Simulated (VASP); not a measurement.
# HfGeTe in VASP: further runs

Runs on HfGeTe. Level: PBE. Tasks: single point.

Program: VASP 6.6.1. These are calculated values, not measurements. Logs are shortened: lines on timing, memory, paths and dates and some standing lists are left out, and cuts for length are marked.

## 1. Starting point

The cell holds a slab with vacuum, 6 atoms: a = 3.888 Å, b = 9.383 Å, c = 13.989 Å, α = 90.00°, β = 90.00°, γ = 90.03°.

The cell was built by a generator and needn't be a form met in nature.

## 2. Single point, PBE

Input file INCAR:

```
PREC = Accurate ; ENCUT = 520
EDIFF = 1E-6 ; ISMEAR = 1
SIGMA = 0.15 ; LREAL = F
LASPH = T ; NELM = 100
ALGO = Fast ; ISIF = 2
LWAVE = F ; LCHARG = F
GGA = PE ; NBANDS = 39
```

Input file KPOINTS:

```
regular mesh
0
Gamma
  4 2 1
```

Input file POSCAR:

```
HfGeTe
1.0
   -3.8878440000      0.0000000000      0.0000000000
    0.0042330000      9.3825770000      0.0000000000
    0.0000000000      0.0000000000    -13.9888750000
Hf Te Ge
2 2 2
Direct
    0.4376622232      0.8019013327      0.9775948388
    0.9680631417      0.2488724580      0.9754096023
    0.5117699753      0.4747998338      0.8665709001
    0.0714853886      0.7472334093      0.8194137842
    0.0345478397      0.1355093595      0.7860231791
    0.5243468726      0.0932772521      0.9019790369
```

Potentials or basis: VASP PAW PBE potentials, release 64 (Hf_pv, Te, Ge_d).

On the command line:

```console
> cat potpaw_PBE.64/Hf_pv/POTCAR potpaw_PBE.64/Te/POTCAR potpaw_PBE.64/Ge_d/POTCAR > POTCAR
> mpirun -np 1 vasp_std > vasp.out
```

OUTCAR:

```text
PREC = Accurate
   ENCUT = 520
   EDIFF = 1E-6
   ISMEAR = 1
   LREAL = F
   LASPH = T
   NELM = 100
   ISIF = 2
   GGA = PE

 ion  position               nearest neighbor table
   1  0.438  0.802  0.978-   4 2.68   6 2.95   4 3.35   3 3.45
   2  0.968  0.249  0.975-   6 2.48   6 2.80   5 2.87   3 3.16   3 3.36
   3  0.512  0.475  0.867-   4 3.15   2 3.16   2 3.36   4 3.42   1 3.45
   4  0.071  0.747  0.819-   1 2.68   3 3.15   1 3.35   3 3.42
   5  0.035  0.136  0.786-   6 2.53   6 2.59   2 2.87
   6  0.524  0.093  0.902-   2 2.48   5 2.53   5 2.59   2 2.80   1 2.95

  LATTYP: Found a simple monoclinic cell.
 ALAT       =     3.8878440000
 B/A-ratio  =     3.5981060454
 C/A-ratio  =     2.4133113250
 COS(beta)  =    -0.0004511553

  Lattice vectors:

 A1 = (  -3.8878440000,   0.0000000000,   0.0000000000)
 A2 = (   0.0000000000,   0.0000000000,  13.9888750000)
 A3 = (   0.0042330000,   9.3825770000,   0.0000000000)

Analysis of symmetry for initial positions (statically):
=====================================================================
 Subroutine PRICEL returns:
 Original cell was already a primitive cell.

 Routine SETGRP: Setting up the symmetry group for a
 simple monoclinic supercell.

 Subroutine GETGRP returns: Found  1 space group operations
 (whereof  1 operations were pure point group operations)
 out of a pool of  4 trial point group operations.

The static configuration has the point symmetry C_1 .

Analysis of symmetry for dynamics (positions and initial velocities):
=====================================================================
 Subroutine PRICEL returns:
 Original cell was already a primitive cell.

 Routine SETGRP: Setting up the symmetry group for a
 simple monoclinic supercell.

 Subroutine GETGRP returns: Found  1 space group operations
 (whereof  1 operations were pure point group operations)
 out of a pool of  4 trial point group operations.

The dynamic configuration has the point symmetry C_1 .

 Subroutine INISYM returns: Found  1 space group operations
 (whereof  1 operations are pure point group operations),
 and found     1 'primitive' translations

----------------------------------------------------------------------------------------

                                     Primitive cell

  volume of cell :     510.2861

  direct lattice vectors                    reciprocal lattice vectors
    -3.887844000  0.000000000  0.000000000    -0.257211966  0.000116043  0.000000000
     0.004233000  9.382577000  0.000000000     0.000000000  0.106580527  0.000000000
     0.000000000  0.000000000-13.988875000     0.000000000  0.000000000 -0.071485377

  length of vectors
     3.887844000  9.382577955 13.988875000     0.257211993  0.106580527  0.071485377

  position of ions in fractional coordinates (direct lattice)
     0.437662223  0.801901333  0.977594839
     0.968063142  0.248872458  0.975409602
     0.511769975  0.474799834  0.866570900
     0.071485389  0.747233409  0.819413784
     0.034547840  0.135509359  0.786023179
     0.524346873  0.093277252  0.901979037

  ion indices of the primitive-cell ions
   primitive index   ion index
                 1           1
                 2           2
                 3           3
                 4           4
                 5           5
                 6           6

----------------------------------------------------------------------------------------

 KPOINTS: regular mesh

Automatic generation of k-mesh.
 Grid dimensions read from file:
 generate k-points for:    4    2    1

 Generating k-lattice:

  Cartesian coordinates                     Fractional coordinates (reciprocal lattice)
    -0.064302992  0.000029011  0.000000000     0.250000000  0.000000000  0.000000000
     0.000000000  0.053290263  0.000000000     0.000000000  0.500000000  0.000000000
     0.000000000  0.000000000 -0.071485377     0.000000000  0.000000000  1.000000000

  Length of vectors
     0.064302998  0.053290263  0.071485377

  Shift w.r.t. Gamma in fractional coordinates (k-lattice)
     0.000000000  0.000000000  0.000000000

 Subroutine IBZKPT returns following result:
 ===========================================

 Found      6 irreducible k-points:

 Following reciprocal coordinates:
            Coordinates               Weight
  0.000000  0.000000  0.000000      1.000000
  0.250000  0.000000  0.000000      2.000000
  0.500000  0.000000  0.000000      1.000000
  0.000000  0.500000  0.000000      1.000000
  0.250000  0.500000  0.000000      2.000000
  0.500000  0.500000  0.000000      1.000000
   k-points           NKPTS =      6   k-points in BZ     NKDIM =      6   number of bands    NBANDS=     39
   number of dos      NEDOS =    301   number of ions     NIONS =      6
   total plane-waves  NPLWV = 226800
   dimension x,y,z NGX =    30 NGY =   70 NGZ =  108
   dimension x,y,z NGXF=    60 NGYF=  140 NGZF=  216
   ions per type =               2   2   2
   NGX,Y,Z   is equivalent  to a cutoff of  12.83, 12.40, 12.83 a.u.
   NGXF,Y,Z  is equivalent  to a cutoff of  25.66, 24.81, 25.67 a.u.
 SYSTEM =  unknown system
   PREC   = accura    normal or accurate (medium, high low for compatibility)
   ISTART =      0    job   : 0-new  1-cont  2-samecut
   ICHARG =      2    charge: 1-file 2-atom 10-const
   ISPIN  =      1    spin polarized calculation?
   LNONCOLLINEAR =      F non collinear calculations
   LSORBIT =      F    spin-orbit coupling
   LASPH  =      T    aspherical Exc in radial PAW
   ENCUT  =  520.0 eV  38.22 Ry    6.18 a.u.   7.23 17.45 26.01*2*pi/ulx,y,z
   NELM   =    100;   NELMIN=  2; NELMDL= -5     # of ELM steps
   EDIFF  = 0.1E-05   stopping-criterion for ELM
   LREAL  =      F    real-space projection
   EDIFFG = 0.1E-04   stopping-criterion for IOM
   NSW    =      0    number of steps for IOM
   IBRION =     -1    ionic relax: 0-MD 1-quasi-New 2-CG
   NFREE  =      0    steps in history (QN), initial steepest desc. (CG)
   ISIF   =      2    stress and relaxation
   ISYM   =      2    0-nonsym 1-usesym 2-fastsym
   POTIM  = 0.5000    time-step for ionic-motion
   TEBEG  =    0.0;   TEEND  =   0.0 temperature during run
   PSTRESS=    0.0 pullay stress
   NELECT =      60.0000    total number of electrons
   NUPDOWN=      -1.0000    fix difference up-down
   EMIN   =  10.00;   EMAX   =-10.00  energy-range for DOS
   EFERMI =   0.00;   METHOD = LEGACY
   ISMEAR =     1;   SIGMA  =   0.15  broadening in eV -4-tet -1-fermi 0-gaus
   EFERMI_NEDOS =   21; number of points for ismear=-14 and -15
   IALGO  =     68    algorithm
   IMIX   =      4    mixing-type and parameters
     AMIX     =   0.40;   BMIX     =  1.00
     AMIX_MAG =   1.60;   BMIX_MAG =  1.00
  volume/ion in A,a.u.               =      85.05       573.93
  Fermi-wavevector in a.u.,A,eV,Ry     =   0.802024  1.515605  8.751844  0.643242
  Thomas-Fermi vector in A             =   1.909623
   LORBIT       =      0    0 simple, 1 ext, 2 COOP (PROOUT), +10 PAW based schemes
   GGA     = PE    functional components
   LHFCALC =     F    Hartree Fock is set to
   AEXX    =    0.0000 exact exchange contribution
   IVDW    =     0    specifies the selected vdW correction
   LEPSILON=     F    determine dielectric tensor
   LRPA    =     F    only Hartree local field effects (RPA)
 non-spin polarized calculation
 RMM-DIIS sequential band-by-band and
 Methfessel and Paxton  Order N= 1 SIGMA  =   0.15
  energy-cutoff  :      520.00
  volume of cell :      510.29
 maximum number of plane-waves:     13798
 NGX is ok and might be reduce to    30
   NGX = 15   NGY = 35   NGZ = 53

 number of electron      59.9999989 magnetization

 Free energy of the ion-electron system (eV)
  ---------------------------------------------------
  ext. energy  EPLUGINS =         0.00000000
  ---------------------------------------------------
  free energy    TOTEN  =       -30.52106383 eV

  energy without entropy =      -30.50842123  energy(sigma->0) =      -30.51684963

 E-fermi :  -0.9312     XC(G=0):  -4.3450

 val. band max:       -0.9538534118   @ k =   0.0000   0.5000   0.0000
 cond. band min:      -0.8757844163   @ k =   0.2500   0.0000   0.0000
 fundamental gap:      0.0780689955
 Fermi energy:        -0.9312243097

 k-point     1 :       0.0000    0.0000    0.0000
  band No.  band energies     occupation
      1     -33.2045      2.00000
      2     -33.1795      2.00000
      3     -33.0384      2.00000
      4     -32.7839      2.00000
      5     -32.7165      2.00000
      6     -32.5867      2.00000
[... 31 lines left out ...]
     38       1.0015     -0.00000
     39       1.1326     -0.00000

 k-point     2 :       0.2500    0.0000    0.0000
  band No.  band energies     occupation
      1     -33.2032      2.00000
      2     -33.1802      2.00000
      3     -33.0566      2.00000
      4     -32.7815      2.00000
      5     -32.7141      2.00000
      6     -32.6122      2.00000
[... 31 lines left out ...]
     38       0.9699     -0.00000
     39       1.4040     -0.00000

 k-point     3 :       0.5000    0.0000    0.0000
  band No.  band energies     occupation
      1     -33.2024      2.00000
      2     -33.1818      2.00000
      3     -33.0733      2.00000
      4     -32.7792      2.00000
      5     -32.7118      2.00000
      6     -32.6374      2.00000
[... 31 lines left out ...]
     38       1.0429     -0.00000
     39       1.6823     -0.00000

 k-point     4 :       0.0000    0.5000    0.0000
  band No.  band energies     occupation
      1     -33.2045      2.00000
      2     -33.1795      2.00000
      3     -33.0384      2.00000
      4     -32.7839      2.00000
      5     -32.7165      2.00000
      6     -32.5867      2.00000
[... 31 lines left out ...]
     38       0.8835     -0.00000
     39       1.3204     -0.00000

 k-point     5 :       0.2500    0.5000    0.0000
  band No.  band energies     occupation
      1     -33.2032      2.00000
      2     -33.1802      2.00000
      3     -33.0566      2.00000
      4     -32.7816      2.00000
      5     -32.7141      2.00000
      6     -32.6122      2.00000
[... 31 lines left out ...]
     38       0.8733     -0.00000
     39       1.2307     -0.00000

 k-point     6 :       0.5000    0.5000    0.0000
  band No.  band energies     occupation
      1     -33.2024      2.00000
      2     -33.1818      2.00000
      3     -33.0733      2.00000
      4     -32.7792      2.00000
      5     -32.7118      2.00000
      6     -32.6374      2.00000
[... 31 lines left out ...]
     38       1.2865     -0.00000
     39       1.5041     -0.00000

------------------------ aborting loop because EDIFF is reached ----------------------------------------

  FORCE on cell =-STRESS in cart. coord.  units (eV):
  Direction    XX          YY          ZZ          XY          YZ          ZX
  --------------------------------------------------------------------------------------
  -------------------------------------------------------------------------------------
  Total       -3.7338986     -5.7646127     -4.5970934     -1.4399232     -1.8423837      2.5429904
  in kB      -11.7235554    -18.0995158    -14.4337825     -4.5210172     -5.7846477      7.9843862
  external PRESSURE =     -14.7522846 kB  Pullay stress =       0.0000000 kB

 VOLUME and BASIS-vectors are now :
 -----------------------------------------------------------------------------
  energy-cutoff  :      520.00
  volume of cell :      510.29
      direct lattice vectors                 reciprocal lattice vectors
    -3.887844000  0.000000000  0.000000000    -0.257211966  0.000116043  0.000000000
     0.004233000  9.382577000  0.000000000     0.000000000  0.106580527  0.000000000
     0.000000000  0.000000000-13.988875000     0.000000000  0.000000000 -0.071485377

 POSITION                                       TOTAL-FORCE (eV/Angst)
 -----------------------------------------------------------------------------------
     -1.69817      7.52390    -13.67545        -0.474532      0.322103      1.370062
     -3.76262      2.33507    -13.64488        -1.249299      1.613318      1.483979
     -1.98767      4.45485    -12.12235        -0.071424     -1.058935     -1.675300
     -0.27476      7.01097    -11.46268         0.502227      0.584218     -0.144344
     -0.13374      1.27143    -10.99558         0.131962      0.003426     -0.339580
     -2.03818      0.87518    -12.61767         1.161065     -1.464130     -0.694817
 -----------------------------------------------------------------------------------
    total drift:                                0.001471      0.000111     -0.006034

  FREE ENERGIE OF THE ION-ELECTRON SYSTEM (eV)
  ---------------------------------------------------
  free  energy   TOTEN  =       -30.5210638336 eV

  energy  without entropy=      -30.5084212275  energy(sigma->0) =      -30.51684963
```

It took 10 min on 1 thread of AMD EPYC 7R13 (Zen 3), shared host; peak memory 0.56 GiB.

What came out:

```
Free energy            : -30.5211 eV
Largest force          : 2.523 eV/Å
Band gap on the k mesh : none (metal or under the smearing width)
```

Forces in eV/Å, atoms in the order of the input:
```
Hf  -0.475  0.322  1.370
Hf  -1.249  1.613  1.484
Te  -0.071 -1.059 -1.675
Te   0.502  0.584 -0.144
Ge   0.132  0.003 -0.340
Ge   1.161 -1.464 -0.695
```

Caveat: the k mesh is coarse (spacing up to 0.40 Å⁻¹), so the values aren't converged.

## 3. Single point, PBE

Input file INCAR:

```
SYSTEM = HfGeTe
PREC = Accurate ; ENCUT = 520
EDIFF = 1E-6 ; ISMEAR = 1
SIGMA = 0.15 ; LREAL = .FALSE.
LASPH = .TRUE. ; NELM = 100
ALGO = Fast ; ISIF = 2
LWAVE = .FALSE. ; LCHARG = .FALSE.
GGA = PE ; NBANDS = 39
```

Input file KPOINTS:

```
regular mesh
0
G
  4 2 1
  0 0 0
```

Input file POSCAR:

```
HfGeTe
1.0
   -3.8878440000      0.0000000000      0.0000000000
    0.0042330000      9.3825770000      0.0000000000
    0.0000000000      0.0000000000    -13.9888750000
Hf Te Ge
2 2 2
Direct
    0.4492985922      0.8001029994      0.9794881290
    0.9642287891      0.2546922876      0.9725129433
    0.5046007979      0.4703956067      0.8680818865
    0.0665337797      0.7465051446      0.8205768512
    0.0191171520      0.1328855601      0.7854079760
    0.5418981024      0.0950357242      0.9003620377
```

Potentials or basis: VASP PAW PBE potentials, release 64 (Hf_pv, Te, Ge_d).

On the command line:

```console
> cat potpaw_PBE.64/Hf_pv/POTCAR potpaw_PBE.64/Te/POTCAR potpaw_PBE.64/Ge_d/POTCAR > POTCAR
> mpirun -np 1 vasp_std > vasp.out
```

Run time: 9.5 min. Hardware: 1 thread of AMD EPYC 7R13 (Zen 3), shared host; peak memory 0.56 GiB.

It converged, with:

| Property | Result |
| --- | --- |
| Free energy | -30.5325 eV |
| Largest force | 3.013 eV/Å |
| Band gap on the k mesh | none (metal or under the smearing width) |

Forces on the atoms (eV/Å):
```
Hf  -0.312  0.295  1.717
Hf  -1.767  1.850  1.264
Te  -0.043 -1.001 -1.653
Te   0.310  0.713 -0.473
Ge  -0.511 -0.056 -0.190
Ge   2.323 -1.800 -0.665
```

Levels at points of the mesh, in eV from the Fermi level:
```tsv
k point	band 28	band 29	band 30	band 31	band 32	band 33
(0.00, 0.00, 0.00)	-0.71	-0.45	-0.02	0.21	0.37	0.61
(0.50, 0.00, 0.00)	-1.21	-1.02	-0.33	0.37	0.43	0.55
(0.00, 0.50, 0.00)	-0.69	-0.49	-0.42	-0.06	0.53	0.70
(0.50, 0.50, 0.00)	-1.83	-0.76	-0.03	0.29	0.43	0.53
```

Caveat: the k mesh is coarse (spacing up to 0.40 Å⁻¹), so the values aren't converged. The run has no spin-orbit coupling, so splittings on Hf, Te are missing.

(Continued in part 2 of 2.)
